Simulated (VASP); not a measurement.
Calculation: exact exchange on PBE orbitals, VASP's PBE PAW potentials (set 64) (plane waves; VASP).

VASP ran on this input.

File KPOINTS:
```
Automatic mesh
0
Gamma
4 4 4
0 0 0
```

POSCAR:
```
AlN
1
    0.0000000000     2.1299700000     2.1299700000
    2.1299700000     0.0000000000     2.1299700000
    2.1299700000     2.1299700000     0.0000000000
Al N
1 1
Direct
  0.0000000000   0.0000000000   0.0000000000
  0.2500000000   0.2500000000   0.2500000000
```

INCAR:
```
# general
SYSTEM    =  AlN
PREC      =  Normal
ENCUT     =  500
LREAL     =  .False.
LASPH     =  .True.
ISYM      =  3

# electronic loop
EDIFF     =  1E-8
NELM      =  1
ALGO      =  Eigenval

# smearing
ISMEAR    =  0
SIGMA     =  0.01

# functional
GGA       =  PE
AGGAC     =  0.0
ALDAC     =  0.0
LHFCALC   =  .True.
AEXX      =  1.0
PRECFOCK  =  Normal

# output
LWAVE     =  .False.
LCHARG    =  .False.
```

POTCAR, in this order: Al_GW N_GW_new (PBE.64 set). Program: vasp_std. Read from the step before: WAVECAR.

Output

### OSZICAR
```
       N       E                     dE             d eps       ncg     rms          rms(c)
EIG:   1    -0.257566476168E+02   -0.25757E+02    0.00000E+00     0   0.000E+00
   1 F= -.25756648E+02 E0= -.25756648E+02  d E =-.222635E-13
```

OUTCAR:
```
------------------------ aborting loop because EDIFF is reached ----------------------------------------
  volume of cell :       19.33
      direct lattice vectors                 reciprocal lattice vectors
     0.000000000  2.129970000  2.129970000    -0.234745090  0.234745090  0.234745090
     2.129970000  0.000000000  2.129970000     0.234745090 -0.234745090  0.234745090
     2.129970000  2.129970000  0.000000000     0.234745090  0.234745090 -0.234745090
  FREE ENERGIE OF THE ION-ELECTRON SYSTEM (eV)
  ---------------------------------------------------
  free  energy   TOTEN  =       -25.7566476168 eV

  energy  without entropy=      -25.7566476168  energy(sigma->0) =      -25.75664762

  exchange ACFDT corr.  =        -0.00000000  see jH, gK, PRB 81, 115126
```
(Selected blocks of OUTCAR.)

The total energy holds exact exchange on fixed PBE orbitals and no correlation energy.

The compound is AlN in the zinc blende structure, a metastable form; wurtzite is the usual one. This cell is one point of a volume scan, at 0.92 of the reference volume. The k-mesh is coarse (spacing up to 0.64 per Å, 2π included), so the numbers may not be converged in it.
